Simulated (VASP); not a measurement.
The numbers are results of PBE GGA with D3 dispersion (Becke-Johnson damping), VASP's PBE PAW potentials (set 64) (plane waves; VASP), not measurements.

The input files of a VASP run:

**INCAR**
```
! general
SYSTEM  = PtTe2 monolayer
PREC    = Accurate
ENCUT   = 400
LREAL   = .FALSE.
LASPH   = .TRUE.
ISYM    = 0

! electronic loop
EDIFF   = 1E-6
NELM    = 100   ! most electronic steps
ALGO    = Normal   ! blocked Davidson
LMAXMIX = 6   ! l cut-off of mixed one-centre charges

! smearing
ISMEAR  = 0   ! Gaussian
SIGMA   = 0.05   ! width (eV)

! functional
GGA     = PE
IVDW    = 12   ! D3, Becke-Johnson

! ions
ISIF    = 2

! output
LWAVE   = .FALSE.
LCHARG  = .FALSE.
LORBIT  = 11   ! lm-projected
LVHAR   = .TRUE.

! other
LDIPOL  = .TRUE.
IDIPOL  = 3
DIPOL   = 0.5 0.5 0.5
EFIELD  = 0.1
```

KPOINTS_OPT:
```
k-points along high-symmetry lines
15
Line-mode
Reciprocal
  0.000000   0.000000   0.000000 ! GAMMA
  0.500000   0.000000   0.000000 ! M

  0.500000   0.000000   0.000000 ! M
  0.333333   0.333333   0.000000 ! K

  0.333333   0.333333   0.000000 ! K
  0.000000   0.000000   0.000000 ! GAMMA
```

### POSCAR
```
PtTe2 monolayer
1
    3.9753350021     0.0000000000    -0.0000000000
   -1.9876675011     3.4427407323     0.0000000000
    0.0000000000     0.0000000000    19.1682491237
Te Pt
2 1
Direct
  0.6666670000   0.3333330000   0.4266451287
  0.3333330000   0.6666670000   0.5733548713
  0.0000000000   0.0000000000   0.5000000000
```

File KPOINTS:
```
kpoints
0
gamma
 18 18 1
0 0 0
```

POTCAR, in this order: Te Pt (PBE.64 set). Program: vasp_std.

The resulting files:

OSZICAR:
```
       N       E                     dE             d eps       ncg     rms          rms(c)
DAV:   1     0.141798767318E+03    0.14180E+03   -0.63782E+03  4920   0.868E+02
DAV:   2     0.335494186911E-01   -0.14177E+03   -0.13654E+03  7552   0.166E+02
DAV:   3    -0.137225181325E+02   -0.13756E+02   -0.13509E+02  6461   0.617E+01
DAV:   4    -0.139959091600E+02   -0.27339E+00   -0.27310E+00  7370   0.999E+00
DAV:   5    -0.139995856934E+02   -0.36765E-02   -0.36765E-02  7869   0.113E+00    0.119E+01
DAV:   6    -0.136322769125E+02    0.36731E+00   -0.30072E+00  6243   0.165E+01    0.721E+00
DAV:   7    -0.135387946000E+02    0.93482E-01   -0.10906E+00  5487   0.983E+00    0.305E+00
DAV:   8    -0.134826305577E+02    0.56164E-01   -0.14176E-01  6362   0.371E+00    0.812E-01
DAV:   9    -0.134801386286E+02    0.24919E-02   -0.39073E-02  6341   0.170E+00    0.335E-01
DAV:  10    -0.134800855054E+02    0.53123E-04   -0.34098E-03  6803   0.418E-01    0.214E-01
DAV:  11    -0.134800769549E+02    0.85505E-05   -0.11375E-03  6663   0.210E-01    0.113E-01
DAV:  12    -0.134800528697E+02    0.24085E-04   -0.28129E-04  6635   0.922E-02    0.470E-02
DAV:  13    -0.134800647410E+02   -0.11871E-04   -0.42084E-05  7244   0.492E-02    0.198E-02
DAV:  14    -0.134800886602E+02   -0.23919E-04   -0.12954E-05  6054   0.190E-02    0.648E-03
DAV:  15    -0.134801228253E+02   -0.34165E-04   -0.12819E-05  6159   0.159E-02    0.104E-02
DAV:  16    -0.134801475670E+02   -0.24742E-04   -0.39042E-06  5374   0.113E-02    0.482E-03
DAV:  17    -0.134801627556E+02   -0.15189E-04   -0.32833E-06  4640   0.640E-03    0.278E-03
DAV:  18    -0.134801670282E+02   -0.42727E-05   -0.97259E-07  4735   0.580E-03    0.229E-03
DAV:  19    -0.134801695290E+02   -0.25007E-05   -0.22671E-07  4805   0.232E-03    0.211E-03
DAV:  20    -0.134801729967E+02   -0.34677E-05   -0.98492E-08  4721   0.194E-03    0.632E-04
DAV:  21    -0.134801749864E+02   -0.19897E-05   -0.74761E-08  4700   0.102E-03    0.421E-04
DAV:  22    -0.134801764377E+02   -0.14513E-05   -0.31149E-08  4336   0.796E-04    0.469E-04
DAV:  23    -0.134801765917E+02   -0.15402E-06   -0.11238E-08  5008   0.517E-04
   1 F= -.14518075E+02 E0= -.14518075E+02  d E =-.772219E-13
       N       E                     dE             ncg
```

**OUTCAR**
```
------------------------ aborting loop because EDIFF is reached ----------------------------------------
 Edisp (eV)   -1.03790
  FORCE on cell =-STRESS in cart. coord.  units (eV):
  Direction    XX          YY          ZZ          XY          YZ          ZX
  --------------------------------------------------------------------------------------
  Total      -0.11201    -0.11203    -0.05028    -0.00002    -0.00002     0.00004
  in kB      -0.68411    -0.68422    -0.30708    -0.00013    -0.00014     0.00026
  external pressure =       -0.56 kB  Pullay stress =        0.00 kB
  volume of cell :      262.34
      direct lattice vectors                 reciprocal lattice vectors
     3.975335002  0.000000000  0.000000000     0.251551127  0.145233126  0.000000000
    -1.987667501  3.442740732  0.000000000     0.000000000  0.290466253  0.000000000
     0.000000000  0.000000000 19.168249124     0.000000000  0.000000000  0.052169606
  FREE ENERGIE OF THE ION-ELECTRON SYSTEM (eV)
  ---------------------------------------------------
  free  energy   TOTEN  =       -14.5180751139 eV

  energy  without entropy=      -14.5180751139  energy(sigma->0) =      -14.51807511

 total charge

# of ion       s       p       d       tot
------------------------------------------
    1        1.386   1.901   0.053   3.340
    2        1.385   1.904   0.053   3.342
    3        0.674   0.665   8.045   9.384
--------------------------------------------------
tot          3.445   4.470   8.151  16.066
```
(Selected blocks of OUTCAR.)

### OUTCAR
```
 val. band max:       -1.0545033007   @ k =   0.0000   0.0000   0.0000

 cond. band min:      -0.3725984671   @ k =  -0.2222   0.4444   0.0000


 Fermi energy:        -0.8223866324

 k-point     1 :       0.0000    0.0000    0.0000
  band No.  band energies     occupation
      1     -14.0131      2.00000
      2     -12.0508      2.00000
      3      -6.2826      2.00000
      4      -6.2007      2.00000
      5      -6.2007      2.00000
      6      -4.4804      2.00000
      7      -4.4804      2.00000
      8      -3.0849      2.00000
      9      -1.8471      2.00000
     10      -1.0545      2.00000
     11      -1.0545      2.00000
     12       1.2963      0.00000
     13       1.2963      0.00000
     14       2.6217      0.00000
     15       3.0084      0.00000

 k-point     2 :       0.0556    0.0000    0.0000
  band No.  band energies     occupation
      1     -13.9789      2.00000
      2     -12.0485      2.00000
      3      -6.2531      2.00000
      4      -6.2118      2.00000
      5      -6.1842      2.00000
      6      -4.5083      2.00000
      7      -4.4964      2.00000
      8      -3.1428      2.00000
      9      -1.7918      2.00000
     10      -1.1864      2.00000
     11      -1.0812      2.00000
     12       1.0174      0.00000
     13       1.2380      0.00000
     14       2.7075      0.00000
     15       3.1544      0.00000

 k-point     3 :       0.0000    0.0556    0.0000
  band No.  band energies     occupation
      1     -13.9789      2.00000
      2     -12.0485      2.00000
      3      -6.2531      2.00000
      4      -6.2118      2.00000
      5      -6.1842      2.00000
      6      -4.5083      2.00000
      7      -4.4964      2.00000
      8      -3.1428      2.00000
      9      -1.7918      2.00000
     10      -1.1864      2.00000
     11      -1.0812      2.00000
     12       1.0174      0.00000
     13       1.2380      0.00000
     14       2.7075      0.00000
     15       3.1544      0.00000
...
```

The cell holds a wide vacuum, so values per volume refer to the whole cell. The sign of EFIELD follows VASP, where electrons move along the field's direction. Unless said otherwise, spin-orbit coupling is left out, though it shifts the bands of the heavy elements here.

The cell is a sheet with vacuum, built from a generated structure.
